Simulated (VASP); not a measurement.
# CsHgCl3 (P1) in VASP: single point with PBE

Aim: the single point of CsHgCl3 with PBE.

Program: VASP 6.6.1. These are calculated values, not measurements. Logs are shortened: lines on timing, memory, paths and dates and some standing lists are left out, and cuts for length are marked.

**1. Starting point**

The typed cell holds 5 atoms: a = 5.309 Å, b = 5.349 Å, c = 5.244 Å, α = 89.87°, β = 89.72°, γ = 88.56°.

The cell was built by a generator and needn't be a form met in nature.

**2. Single point, PBE**

Input file INCAR:

```
SYSTEM = CsHgCl3
  PREC = Accurate
  ENCUT = 520
  EDIFF = 1E-6
  ISMEAR = 1
  SIGMA = 0.036
  LREAL = .FALSE.
  LASPH = .TRUE.
  NELM = 100
  ALGO = Fast
  ISIF = 2
  LWAVE = .FALSE.
  LCHARG = .TRUE.
  GGA = PE
  LELF = .TRUE.
  LVHAR = .TRUE.
  NBANDS = 29
```

Input file KPOINTS:

```
Automatic mesh
0
Gamma
  4 4 4
  0 0 0.5
```

Input file POSCAR:

```
CsHgCl3
1.0
    5.3085581200      0.0669103900      0.0128847600
    0.0669103900      5.3481103400      0.0057427900
    0.0128847600      0.0057427900      5.2440987800
Cs Hg Cl
1 1 3
Direct
    0.0155400000      0.9665600000      0.9452710000
    0.5086150000      0.5183190000      0.5218230000
    0.0096240000      0.4922380000      0.5051000000
    0.5085210000      0.9836780000      0.4761830000
    0.5118730000      0.5278320000      0.9839310000
```

Potentials or basis: VASP PAW PBE potentials, release 64 (Cs_sv, Hg, Cl).

Launch:

```sh
$ cat potpaw_PBE.64/Cs_sv/POTCAR potpaw_PBE.64/Hg/POTCAR potpaw_PBE.64/Cl/POTCAR > POTCAR
$ mpirun -np 1 vasp_std > vasp.out
```

OUTCAR:

```text
SYSTEM = CsHgCl3
   PREC = Accurate
   ENCUT = 520
   EDIFF = 1E-6
   ISMEAR = 1
   LREAL = .FALSE.
   LASPH = .TRUE.
   NELM = 100
   ISIF = 2
   GGA = PE

 ion  position               nearest neighbor table
   1  0.016  0.967  0.945-
   2  0.509  0.518  0.522-   5 2.42   4 2.50   3 2.66   3 2.66   5 2.82   4 2.87
   3  0.010  0.492  0.505-   2 2.66   2 2.66
   4  0.509  0.984  0.476-   2 2.50   2 2.87
   5  0.512  0.528  0.984-   2 2.42   2 2.82

  LATTYP: Found a triclinic cell.
 ALAT       =     5.3089954163
 B/A-ratio  =     1.0074470867
 C/A-ratio  =     0.9877796724
 COS(alpha) =     0.0021994519
 COS(beta)  =     0.0048975510
 COS(gamma) =     0.0251138407

  Lattice vectors:

 A1 = (   5.3085581200,   0.0669103900,   0.0128847600)
 A2 = (   0.0669103900,   5.3481103400,   0.0057427900)
 A3 = (   0.0128847600,   0.0057427900,   5.2440987800)

Analysis of symmetry for initial positions (statically):
=====================================================================
 Subroutine PRICEL returns:
 Original cell was already a primitive cell.

 Routine SETGRP: Setting up the symmetry group for a
 triclinic supercell.

 Subroutine GETGRP returns: Found  1 space group operations
 (whereof  1 operations were pure point group operations)
 out of a pool of  2 trial point group operations.

The static configuration has the point symmetry C_1 .

Analysis of symmetry for dynamics (positions and initial velocities):
=====================================================================
 Subroutine PRICEL returns:
 Original cell was already a primitive cell.

 Routine SETGRP: Setting up the symmetry group for a
 triclinic supercell.

 Subroutine GETGRP returns: Found  1 space group operations
 (whereof  1 operations were pure point group operations)
 out of a pool of  2 trial point group operations.

The dynamic configuration has the point symmetry C_1 .

 Subroutine INISYM returns: Found  1 space group operations
 (whereof  1 operations are pure point group operations),
 and found     1 'primitive' translations

----------------------------------------------------------------------------------------

                                     Primitive cell

  volume of cell :     148.8594

  direct lattice vectors                    reciprocal lattice vectors
     5.308558120  0.066910390  0.012884760     0.188405890 -0.002356658 -0.000460333
     0.066910390  5.348110340  0.005742790    -0.002356658  0.187011629 -0.000199005
     0.012884760  0.005742790  5.244098780    -0.000460333 -0.000199005  0.190691884

  length of vectors
     5.308995416  5.348531966  5.244117753     0.188421191  0.187026583  0.190692543

  position of ions in fractional coordinates (direct lattice)
     0.015540000  0.966560000  0.945271000
     0.508615000  0.518319000  0.521823000
     0.009624000  0.492238000  0.505100000
     0.508521000  0.983678000  0.476183000
     0.511873000  0.527832000  0.983931000

  ion indices of the primitive-cell ions
   primitive index   ion index
                 1           1
                 2           2
                 3           3
                 4           4
                 5           5

----------------------------------------------------------------------------------------

 KPOINTS: Automatic mesh

Automatic generation of k-mesh.
 Grid dimensions read from file:
 generate k-points for:    4    4    4

 Generating k-lattice:

  Cartesian coordinates                     Fractional coordinates (reciprocal lattice)
     0.047101472 -0.000589165 -0.000115083     0.250000000 -0.000000000  0.000000000
    -0.000589165  0.046752907 -0.000049751    -0.000000000  0.250000000  0.000000000
    -0.000115083 -0.000049751  0.047672971     0.000000000  0.000000000  0.250000000

  Length of vectors
     0.047105298  0.046756646  0.047673136

  Shift w.r.t. Gamma in fractional coordinates (k-lattice)
     0.000000000  0.000000000  0.500000000

 Subroutine IBZKPT returns following result:
 ===========================================

 Found     32 irreducible k-points:

 Following reciprocal coordinates:
            Coordinates               Weight
  0.000000  0.000000  0.125000      2.000000
  0.250000  0.000000  0.125000      2.000000
  0.500000  0.000000  0.125000      2.000000
 -0.250000  0.000000  0.125000      2.000000
  0.000000  0.250000  0.125000      2.000000
  0.250000  0.250000  0.125000      2.000000
[... 16 lines left out ...]
  0.500000  0.250000  0.375000      2.000000
 -0.250000  0.250000  0.375000      2.000000
 [... further k-points ...]
   k-points           NKPTS =     32   k-points in BZ     NKDIM =     32   number of bands    NBANDS=     29
   number of dos      NEDOS =    301   number of ions     NIONS =      5
   total plane-waves  NPLWV =  64000
   dimension x,y,z NGX =    40 NGY =   40 NGZ =   40
   dimension x,y,z NGXF=    80 NGYF=   80 NGZF=   80
   ions per type =               1   1   3
   NGX,Y,Z   is equivalent  to a cutoff of  12.53, 12.43, 12.68 a.u.
   NGXF,Y,Z  is equivalent  to a cutoff of  25.05, 24.87, 25.36 a.u.
 SYSTEM =  CsHgCl3
   PREC   = accura    normal or accurate (medium, high low for compatibility)
   ISTART =      0    job   : 0-new  1-cont  2-samecut
   ICHARG =      2    charge: 1-file 2-atom 10-const
   ISPIN  =      1    spin polarized calculation?
   LNONCOLLINEAR =      F non collinear calculations
   LSORBIT =      F    spin-orbit coupling
   LASPH  =      T    aspherical Exc in radial PAW
   ENCUT  =  520.0 eV  38.22 Ry    6.18 a.u.   9.87  9.94  9.75*2*pi/ulx,y,z
   NELM   =    100;   NELMIN=  2; NELMDL= -5     # of ELM steps
   EDIFF  = 0.1E-05   stopping-criterion for ELM
   LREAL  =      F    real-space projection
   EDIFFG = 0.1E-04   stopping-criterion for IOM
   NSW    =      0    number of steps for IOM
   IBRION =     -1    ionic relax: 0-MD 1-quasi-New 2-CG
   NFREE  =      0    steps in history (QN), initial steepest desc. (CG)
   ISIF   =      2    stress and relaxation
   ISYM   =      2    0-nonsym 1-usesym 2-fastsym
   POTIM  = 0.5000    time-step for ionic-motion
   TEBEG  =    0.0;   TEEND  =   0.0 temperature during run
   PSTRESS=    0.0 pullay stress
   NELECT =      42.0000    total number of electrons
   NUPDOWN=      -1.0000    fix difference up-down
   EMIN   =  10.00;   EMAX   =-10.00  energy-range for DOS
   EFERMI =   0.00;   METHOD = LEGACY
   ISMEAR =     1;   SIGMA  =   0.04  broadening in eV -4-tet -1-fermi 0-gaus
   EFERMI_NEDOS =   21; number of points for ismear=-14 and -15
   IALGO  =     68    algorithm
   IMIX   =      4    mixing-type and parameters
     AMIX     =   0.40;   BMIX     =  1.00
     AMIX_MAG =   1.60;   BMIX_MAG =  1.00
  volume/ion in A,a.u.               =      29.77       200.91
  Fermi-wavevector in a.u.,A,eV,Ry     =   1.073740  2.029075 15.686400  1.152918
  Thomas-Fermi vector in A             =   2.209548
   LORBIT       =      0    0 simple, 1 ext, 2 COOP (PROOUT), +10 PAW based schemes
   GGA     = PE    functional components
   LHFCALC =     F    Hartree Fock is set to
   AEXX    =    0.0000 exact exchange contribution
   IVDW    =     0    specifies the selected vdW correction
   LEPSILON=     F    determine dielectric tensor
   LRPA    =     F    only Hartree local field effects (RPA)
 non-spin polarized calculation
 RMM-DIIS sequential band-by-band and
 Methfessel and Paxton  Order N= 1 SIGMA  =   0.04
  energy-cutoff  :      520.00
  volume of cell :      148.86
 maximum number of plane-waves:      4021
   NGX = 19   NGY = 19   NGZ = 19

 number of electron      41.9999999 magnetization

 Free energy of the ion-electron system (eV)
  ---------------------------------------------------
  ext. energy  EPLUGINS =         0.00000000
  ---------------------------------------------------
  free energy    TOTEN  =       -12.06373455 eV

  energy without entropy =      -12.06386571  energy(sigma->0) =      -12.06377827

 E-fermi :   0.4461     XC(G=0):  -8.4750

 val. band max:        0.4170747750   @ k =   0.5000   0.5000   0.1250
 cond. band min:       0.6718720662   @ k =   0.0000   0.0000   0.1250
 fundamental gap:      0.2547972912
 Fermi energy:         0.4461175904

 k-point     1 :       0.0000    0.0000    0.1250
  band No.  band energies     occupation
      1     -19.2008      2.00000
      2     -13.8189      2.00000
      3     -13.3513      2.00000
      4     -13.2126      2.00000
      5      -6.1212      2.00000
      6      -6.0872      2.00000
[... 21 lines left out ...]
     28       7.6622      0.00000
     29      10.7075      0.00000

 k-point     2 :       0.2500    0.0000    0.1250
  band No.  band energies     occupation
      1     -19.1972      2.00000
      2     -13.7799      2.00000
      3     -13.3315      2.00000
      4     -13.2218      2.00000
      5      -6.1223      2.00000
      6      -6.0774      2.00000
[... 21 lines left out ...]
     28       8.1450      0.00000
     29       9.6539      0.00000

 k-point     3 :       0.5000    0.0000    0.1250
  band No.  band energies     occupation
      1     -19.1935      2.00000
      2     -13.7430      2.00000
      3     -13.3041      2.00000
      4     -13.2343      2.00000
      5      -6.1154      2.00000
      6      -6.0860      2.00000
[... 21 lines left out ...]
     28       8.4700      0.00000
     29       8.7409      0.00000

 k-point     4 :      -0.2500    0.0000    0.1250
  band No.  band energies     occupation
      1     -19.1971      2.00000
      2     -13.7792      2.00000
      3     -13.3331      2.00000
      4     -13.2214      2.00000
      5      -6.1092      2.00000
      6      -6.0892      2.00000
[... 597 lines left out ...]
     28       8.5241      0.00000
     29       8.8905      0.00000

 k-point    23 :       0.5000    0.2500    0.3750
  band No.  band energies     occupation
      1     -19.1874      2.00000
      2     -13.5508      2.00000
      3     -13.3247      2.00000
      4     -13.2365      2.00000
      5      -6.2063      2.00000
      6      -6.1910      2.00000
[... 21 lines left out ...]
     28       8.6366      0.00000
     29       8.7613      0.00000

 k-point    24 :      -0.2500    0.2500    0.3750
  band No.  band energies     occupation
      1     -19.1900      2.00000
      2     -13.5716      2.00000
      3     -13.3773      2.00000
      4     -13.2352      2.00000
      5      -6.1737      2.00000
      6      -6.1453      2.00000
[... 21 lines left out ...]
     28       8.5615      0.00000
     29       8.8516      0.00000

 [... further k-points ...]

------------------------ aborting loop because EDIFF is reached ----------------------------------------

  FORCE on cell =-STRESS in cart. coord.  units (eV):
  Direction    XX          YY          ZZ          XY          YZ          ZX
  --------------------------------------------------------------------------------------
  -------------------------------------------------------------------------------------
  Total        2.1640938      2.8283755      3.9767601     -0.2625688     -0.0408249     -0.0557438
  in kB       23.2921959     30.4418763     42.8019684     -2.8260350     -0.4393999     -0.5999714
  external PRESSURE =      32.1786802 kB  Pullay stress =       0.0000000 kB

 VOLUME and BASIS-vectors are now :
 -----------------------------------------------------------------------------
  energy-cutoff  :      520.00
  volume of cell :      148.86
      direct lattice vectors                 reciprocal lattice vectors
     5.308558120  0.066910390  0.012884760     0.188405890 -0.002356658 -0.000460333
     0.066910390  5.348110340  0.005742790    -0.002356658  0.187011629 -0.000199005
     0.012884760  0.005742790  5.244098780    -0.000460333 -0.000199005  0.190691884

 POSITION                                       TOTAL-FORCE (eV/Angst)
 -----------------------------------------------------------------------------------
      0.15935      5.17574      4.96285        -0.069257      0.237190      0.251887
      2.74142      2.80906      2.74602        -0.022697     -0.714491     -0.986701
      0.09053      2.63609      2.65175         0.032350     -0.201915     -0.251794
      2.77147      5.29758      2.50935         0.020604      0.945675     -0.198995
      2.76530      2.86280      5.16946         0.039001     -0.266459      1.185603
 -----------------------------------------------------------------------------------
    total drift:                               -0.000052     -0.000498     -0.000513

  FREE ENERGIE OF THE ION-ELECTRON SYSTEM (eV)
  ---------------------------------------------------
  free  energy   TOTEN  =       -12.0637345507 eV

  energy  without entropy=      -12.0638657080  energy(sigma->0) =      -12.06377827
```

Wall time 1.8 min (1 thread of Intel Xeon Platinum 8488C (Sapphire Rapids), shared host); peak memory 0.32 GiB.

What came out:

| Item | Value |
| --- | --- |
| Free energy | -12.0637 eV |
| Pressure | 3.2 GPa |
| Largest force | 1.218 eV/Å |
| Band gap on the k mesh | 0.25 eV, indirect (least direct gap 1.38 eV) |

Forces in eV/Å, atoms in the order of the input:
```
Cs  -0.069  0.237  0.252
Hg  -0.023 -0.714 -0.987
Cl   0.032 -0.202 -0.252
Cl   0.021  0.946 -0.199
Cl   0.039 -0.266  1.186
```

Stress tensor (GPa, compression positive):
```
 2.33 -0.28 -0.06
-0.28  3.04 -0.04
-0.06 -0.04  4.28
```

Caveat: spin-orbit coupling is left out, which moves the levels of the heavy elements; forces of over 1 eV/Å show positions far from the minimum, so gaps and moduli don't describe the material at rest. A k mesh can miss the band edges.
